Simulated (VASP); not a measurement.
# AcRhC2 (Amm2) in VASP: relaxation of shape and atoms at fixed volume with PBEsol

Aim: the relaxation of shape and atoms at fixed volume of AcRhC2 with PBEsol.

Program: VASP 6.6.1. These are calculated values, not measurements. Logs are shortened: lines on timing, memory, paths and dates and some standing lists are left out, and cuts for length are marked.

## 1. Starting point

The structure is orthorhombic, space group Amm2 (No. 38). The conventional cell has a = 4.452 Å, b = 5.230 Å, c = 7.079 Å, α = 90.00°, β = 90.00°, γ = 90.00°. Ac (site symmetry mm2) has 8 C at 3.14 to 3.22 Å and 6 Rh at 3.52 to 3.53 Å as nearest neighbours. Rh (site symmetry mm2) has 4 C at 2.20 to 2.43 Å as nearest neighbours. Around C (site symmetry m) lie 1 C at 1.62 Å.

The cell comes from a database or a generator and needn't be the stable form of this composition.

## 2. Relaxation of shape and atoms at fixed volume, PBEsol

Contents of INCAR:

```
PREC     = Accurate       # precision mode
ENCUT    = 600            # plane-wave cutoff, eV
EDIFF    = 1E-6           # SCF threshold, eV
ISMEAR   = 0              # smearing method
SIGMA    = 0.05           # smearing width, eV
LREAL    = False          # projectors in reciprocal space
LASPH    = True           # aspherical terms in the spheres
NELM     = 100            # most SCF steps
ALGO     = Fast           # electronic algorithm
ISIF     = 4              # what is computed and relaxed
LWAVE    = False          # write WAVECAR
LCHARG   = False          # write CHGCAR
GGA      = PS             # functional
IBRION   = 2              # ionic algorithm
NSW      = 60             # ionic steps
EDIFFG   = -0.04          # ionic threshold
```

Contents of KPOINTS:

```
Automatic mesh
0
Gamma
  4 4 4
```

Contents of POSCAR:

```
AcRhC2
1.0
    4.4519501454      0.0000000000      0.0000000000
    0.0000000000      2.6148744596      3.5397311995
    0.0000000000     -2.6148744596      3.5397311995
Ac Rh C
1 1 2
Direct
    0.0000000000      0.0000000000      0.0000000000
    0.5000000000      0.3856000000      0.3856000000
    0.5000000000      0.5536000000      0.8636000000
    0.5000000000      0.8636000000      0.5536000000
```

Potentials or basis: VASP PAW PBE potentials, release 64 (Ac, Rh_pv, C).

Launch:

```console
$ cat potpaw_PBE.64/Ac/POTCAR potpaw_PBE.64/Rh_pv/POTCAR potpaw_PBE.64/C/POTCAR > POTCAR
$ mpirun -np 1 vasp_std > vasp.out
```

OUTCAR:

```text
PREC = Accurate
   ENCUT = 600
   EDIFF = 1E-6
   ISMEAR = 0
   LREAL = False
   LASPH = True
   NELM = 100
   ISIF = 4
   GGA = PS
   IBRION = 2
   NSW = 60
   EDIFFG = -0.04

 ion  position               nearest neighbor table
   1  0.000  0.000  0.000-   2 3.52   2 3.52
   2  0.500  0.386  0.386-   3 2.20   4 2.20   3 2.43   4 2.43   1 3.52   1 3.52
   3  0.500  0.554  0.864-   4 1.62   2 2.20   2 2.43
   4  0.500  0.864  0.554-   3 1.62   2 2.20   2 2.43

  LATTYP: Found a base centered orthorhombic cell.
 ALAT       =     5.2297489192
 B/A-ratio  =     1.3536906854
 C/A-ratio  =     0.8512741652

  Lattice vectors:

 A1 = (   0.0000000000,   2.6148744596,  -3.5397311995)
 A2 = (   0.0000000000,   2.6148744596,   3.5397311995)
 A3 = (   4.4519501454,   0.0000000000,   0.0000000000)

Analysis of symmetry for initial positions (statically):
=====================================================================
 Subroutine PRICEL returns:
 Original cell was already a primitive cell.

 Routine SETGRP: Setting up the symmetry group for a
 base centered orthorhombic supercell.

 Subroutine GETGRP returns: Found  4 space group operations
 (whereof  4 operations were pure point group operations)
 out of a pool of  8 trial point group operations.

The static configuration has the point symmetry C_2v.

Analysis of symmetry for dynamics (positions and initial velocities):
=====================================================================
 Subroutine PRICEL returns:
 Original cell was already a primitive cell.

 Routine SETGRP: Setting up the symmetry group for a
 base centered orthorhombic supercell.

 Subroutine GETGRP returns: Found  4 space group operations
 (whereof  4 operations were pure point group operations)
 out of a pool of  8 trial point group operations.

The dynamic configuration has the point symmetry C_2v.

 Subroutine INISYM returns: Found  4 space group operations
 (whereof  4 operations are pure point group operations),
 and found     1 'primitive' translations

----------------------------------------------------------------------------------------

                                     Primitive cell

  volume of cell :      82.4141

  direct lattice vectors                    reciprocal lattice vectors
     4.451950145  0.000000000  0.000000000     0.224620665  0.000000000  0.000000000
     0.000000000  2.614874460  3.539731199     0.000000000  0.191213769  0.141253664
     0.000000000 -2.614874460  3.539731199     0.000000000 -0.191213769  0.141253664

  length of vectors
     4.451950145  4.400825537  4.400825537     0.224620665  0.237729474  0.237729474

  position of ions in fractional coordinates (direct lattice)
     0.000000000  0.000000000  0.000000000
     0.500000000  0.385600000  0.385600000
     0.500000000  0.553600000  0.863600000
     0.500000000  0.863600000  0.553600000

  ion indices of the primitive-cell ions
   primitive index   ion index
                 1           1
                 2           2
                 3           3
                 4           4

----------------------------------------------------------------------------------------

 KPOINTS: Automatic mesh

Automatic generation of k-mesh.
 Grid dimensions read from file:
 generate k-points for:    4    4    4

 Generating k-lattice:

  Cartesian coordinates                     Fractional coordinates (reciprocal lattice)
     0.056155166  0.000000000  0.000000000     0.250000000  0.000000000  0.000000000
     0.000000000  0.047803442  0.035313416     0.000000000  0.250000000  0.000000000
     0.000000000 -0.047803442  0.035313416     0.000000000  0.000000000  0.250000000

  Length of vectors
     0.056155166  0.059432368  0.059432368

  Shift w.r.t. Gamma in fractional coordinates (k-lattice)
     0.000000000  0.000000000  0.000000000

 Subroutine IBZKPT returns following result:
 ===========================================

 Found     21 irreducible k-points:

 Following reciprocal coordinates:
            Coordinates               Weight
  0.000000  0.000000  0.000000      1.000000
  0.250000  0.000000  0.000000      2.000000
  0.500000  0.000000  0.000000      1.000000
  0.000000  0.250000  0.000000      4.000000
  0.250000  0.250000  0.000000      8.000000
  0.500000  0.250000  0.000000      4.000000
[... 13 lines left out ...]
  0.250000  0.500000  0.500000      2.000000
  0.500000  0.500000  0.500000      1.000000
   k-points           NKPTS =     21   k-points in BZ     NKDIM =     21   number of bands    NBANDS=     21
   number of dos      NEDOS =    301   number of ions     NIONS =      4
   total plane-waves  NPLWV =  46656
   dimension x,y,z NGX =    36 NGY =   36 NGZ =   36
   dimension x,y,z NGXF=    72 NGYF=   72 NGZF=   72
   ions per type =               1   1   2
   NGX,Y,Z   is equivalent  to a cutoff of  13.44, 13.60, 13.60 a.u.
   NGXF,Y,Z  is equivalent  to a cutoff of  26.89, 27.20, 27.20 a.u.
 SYSTEM =  unknown system
   PREC   = accura    normal or accurate (medium, high low for compatibility)
   ISTART =      0    job   : 0-new  1-cont  2-samecut
   ICHARG =      2    charge: 1-file 2-atom 10-const
   ISPIN  =      1    spin polarized calculation?
   LNONCOLLINEAR =      F non collinear calculations
   LSORBIT =      F    spin-orbit coupling
   LASPH  =      T    aspherical Exc in radial PAW
   ENCUT  =  600.0 eV  44.10 Ry    6.64 a.u.   8.89  8.79  8.79*2*pi/ulx,y,z
   NELM   =    100;   NELMIN=  2; NELMDL= -5     # of ELM steps
   EDIFF  = 0.1E-05   stopping-criterion for ELM
   LREAL  =      F    real-space projection
   EDIFFG = -.4E-01   stopping-criterion for IOM
   NSW    =     60    number of steps for IOM
   IBRION =      2    ionic relax: 0-MD 1-quasi-New 2-CG
   NFREE  =      1    steps in history (QN), initial steepest desc. (CG)
   ISIF   =      4    stress and relaxation
   ISYM   =      2    0-nonsym 1-usesym 2-fastsym
   POTIM  = 0.5000    time-step for ionic-motion
   TEBEG  =    0.0;   TEEND  =   0.0 temperature during run
   PSTRESS=    0.0 pullay stress
   NELECT =      34.0000    total number of electrons
   NUPDOWN=      -1.0000    fix difference up-down
   EMIN   =  10.00;   EMAX   =-10.00  energy-range for DOS
   EFERMI =   0.00;   METHOD = LEGACY
   ISMEAR =     0;   SIGMA  =   0.05  broadening in eV -4-tet -1-fermi 0-gaus
   EFERMI_NEDOS =   21; number of points for ismear=-14 and -15
   IALGO  =     68    algorithm
   IMIX   =      4    mixing-type and parameters
     AMIX     =   0.40;   BMIX     =  1.00
     AMIX_MAG =   1.60;   BMIX_MAG =  1.00
  volume/ion in A,a.u.               =      20.60       139.04
  Fermi-wavevector in a.u.,A,eV,Ry     =   1.218711  2.303029 20.208135  1.485256
  Thomas-Fermi vector in A             =   2.353988
   LORBIT       =      0    0 simple, 1 ext, 2 COOP (PROOUT), +10 PAW based schemes
   GGA     = PS    functional components
   LHFCALC =     F    Hartree Fock is set to
   AEXX    =    0.0000 exact exchange contribution
   IVDW    =     0    specifies the selected vdW correction
   LEPSILON=     F    determine dielectric tensor
   LRPA    =     F    only Hartree local field effects (RPA)
 conjugate gradient relaxation of ions
 non-spin polarized calculation
 RMM-DIIS sequential band-by-band and
 Gauss-broadening in eV      SIGMA  =   0.05
  energy-cutoff  :      600.00
  volume of cell :       82.41
 maximum number of plane-waves:      2776
 NGX is ok and might be reduce to    36
   NGX = 17   NGY = 17   NGZ = 17

--------------------------------------- Ionic step        1  -------------------------------------------

 number of electron      33.9999999 magnetization

 Free energy of the ion-electron system (eV)
  ---------------------------------------------------
  ext. energy  EPLUGINS =         0.00000000
  ---------------------------------------------------
  free energy    TOTEN  =       -30.50358895 eV

  energy without entropy =      -30.50118662  energy(sigma->0) =      -30.50238778

------------------------ aborting loop because EDIFF is reached ----------------------------------------

  FORCE on cell =-STRESS in cart. coord.  units (eV):
  Direction    XX          YY          ZZ          XY          YZ          ZX
  --------------------------------------------------------------------------------------
  -------------------------------------------------------------------------------------
  Total       -8.9015585    -18.8619029    -12.2339377      0.0000000      0.0000000      0.0000000
  in kB     -173.0514399   -366.6862902   -237.8348176      0.0000000      0.0000000      0.0000000
  external PRESSURE =    -259.1908492 kB  Pullay stress =       0.0000000 kB
[... 95 lines left out ...]
  FREE ENERGIE OF THE ION-ELECTRON SYSTEM (eV)
  ---------------------------------------------------
  free  energy   TOTEN  =       -30.8695701620 eV

  energy  without entropy=      -30.8664646770  energy(sigma->0) =      -30.86801742

[... ionic steps 4 to 21 ...]

--------------------------------------- Ionic step       22  -------------------------------------------

 number of electron      34.0000004 magnetization

------------------------ aborting loop because EDIFF is reached ----------------------------------------

  FORCE on cell =-STRESS in cart. coord.  units (eV):
  Direction    XX          YY          ZZ          XY          YZ          ZX
  --------------------------------------------------------------------------------------
  -------------------------------------------------------------------------------------
  Total      -10.0123108     -9.8449085     -9.8411801      0.0000000      0.0000000      0.0000000
  in kB     -194.6451066   -191.3907087   -191.3182262      0.0000000      0.0000000      0.0000000
  external PRESSURE =    -192.4513472 kB  Pullay stress =       0.0000000 kB
[... 61 lines left out ...]
  energy  without entropy=      -31.4033401886  energy(sigma->0) =      -31.40426359

--------------------------------------- Ionic step       24  -------------------------------------------

 number of electron      34.0000002 magnetization

 Free energy of the ion-electron system (eV)
  ---------------------------------------------------
  ext. energy  EPLUGINS =         0.00000000
  ---------------------------------------------------
  free energy    TOTEN  =       -31.40548238 eV

  energy without entropy =      -31.40365714  energy(sigma->0) =      -31.40456976

 E-fermi :   5.7967     XC(G=0): -10.3287

 val. band max:        5.6755965843   @ k =   0.5000   0.0000   0.0000
 cond. band min:       5.7971152460   @ k =   0.5000   0.2500   0.0000
 fundamental gap:      0.1215186617
 Fermi energy:         5.7966992141

 k-point     1 :       0.0000    0.0000    0.0000
  band No.  band energies     occupation
      1     -40.0307      2.00000
      2     -39.9096      2.00000
      3     -39.8916      2.00000
      4     -29.8156      2.00000
      5      -9.4320      2.00000
      6      -9.3571      2.00000
[... 524 lines left out ...]
  FREE ENERGIE OF THE ION-ELECTRON SYSTEM (eV)
  ---------------------------------------------------
  free  energy   TOTEN  =       -31.4054823807 eV

  energy  without entropy=      -31.4036571422  energy(sigma->0) =      -31.40456976

 reached required accuracy - stopping structural energy minimisation
```

Wall time 19 min (1 thread of Intel Xeon Platinum 8488C (Sapphire Rapids), shared host); peak memory 0.28 GiB.

Results:

* Free energy: -31.4055 eV
* Energy gained by relaxing: 225.5 meV/atom
* Ionic steps: 24
* Pressure after relaxing: -19.3 GPa
* Largest force after relaxing: 0.024 eV/Å
* Band gap on the k mesh: none (metal or under the smearing width)

Forces in eV/Å, atoms in the order of the input:
```
Ac   0.000  0.000  0.002
Rh   0.000  0.000  0.024
C    0.000 -0.001 -0.013
C    0.000  0.001 -0.013
```

Stress tensor (GPa, compression positive):
```
-19.45   0.00   0.00
  0.00 -19.21   0.00
  0.00   0.00 -19.21
```

Step by step:
```tsv
step	energy change (eV)	largest force (eV/Å)	pressure (GPa)	volume (Å³)
1	0.0000	4.2679	-25.92	82.41
2	0.8470	19.1401	-4.76	82.41
3	-0.3660	3.9103	-25.06	82.41
4	-0.6442	2.9976	-23.73	82.41
5	-0.6794	4.2642	-16.27	82.41
6	-0.8247	1.0494	-21.39	82.41
7	-0.8411	0.2459	-20.06	82.41
8	-0.8417	0.2438	-20.30	82.41
9	-0.8452	0.2372	-20.31	82.41
10	-0.8544	0.2044	-20.34	82.41
11	-0.8683	0.1501	-20.30	82.41
12	-0.8828	0.3267	-19.85	82.41
13	-0.8866	0.0900	-19.50	82.41
14	-0.8876	0.3184	-19.17	82.41
15	-0.8896	0.3299	-19.15	82.41
16	-0.8944	0.3622	-19.08	82.41
17	-0.8970	0.4183	-18.89	82.41
18	-0.8990	0.1049	-19.36	82.41
19	-0.8991	0.1028	-19.27	82.41
20	-0.8995	0.0974	-19.27	82.41
21	-0.9005	0.0868	-19.27	82.41
22	-0.9013	0.0597	-19.25	82.41
23	-0.9016	0.0443	-19.27	82.41
24	-0.9019	0.0240	-19.29	82.41
```

Final structure:
```xyz
4
Lattice="4.5989 0.0000 0.0000 0.0000 2.5073 3.5736 0.0000 -2.5073 3.5736" Properties=species:S:1:pos:R:3 pbc="T T T"
Ac    0.0000    0.0000    0.3453
Rh    2.2994    0.0000    2.6993
C     2.2994   -0.6767    4.9202
C     2.2994    0.6767    4.9202
```

Levels at points of the mesh, in eV from the Fermi level:
| k point | band 13 | band 14 | band 15 | band 16 | band 17 | band 18 | band 19 | band 20 | band 21 |
| --- | --- | --- | --- | --- | --- | --- | --- | --- | --- |
| (0.00, 0.00, 0.00) | -2.83 | -1.71 | -1.69 | -0.46 | 0.12 | 1.10 | 1.34 | 1.66 | 2.83 |
| (0.50, 0.00, 0.00) | -2.18 | -1.83 | -1.21 | -0.12 | 0.22 | 0.53 | 1.18 | 1.31 | 3.41 |
| (0.00, 0.50, 0.00) | -2.28 | -2.15 | -1.91 | -0.95 | -0.21 | 1.01 | 1.77 | 2.80 | 2.97 |
| (0.50, 0.50, 0.00) | -2.15 | -1.68 | -1.36 | -1.29 | -0.59 | -0.13 | 2.28 | 2.85 | 3.69 |
| (0.00, 0.50, 0.50) | -2.35 | -2.20 | -2.16 | -1.37 | -0.45 | 1.27 | 2.05 | 2.19 | 3.57 |
| (0.50, 0.50, 0.50) | -2.32 | -1.88 | -1.40 | -1.26 | -0.83 | 0.36 | 2.94 | 4.06 | 4.23 |

Caveat: the k mesh is coarse (spacing up to 0.37 Å⁻¹), so the values aren't converged; the PAW data sets were made with another functional, which shifts forces and pressure a little; spin-orbit coupling is left out, which moves the levels of the heavy elements.
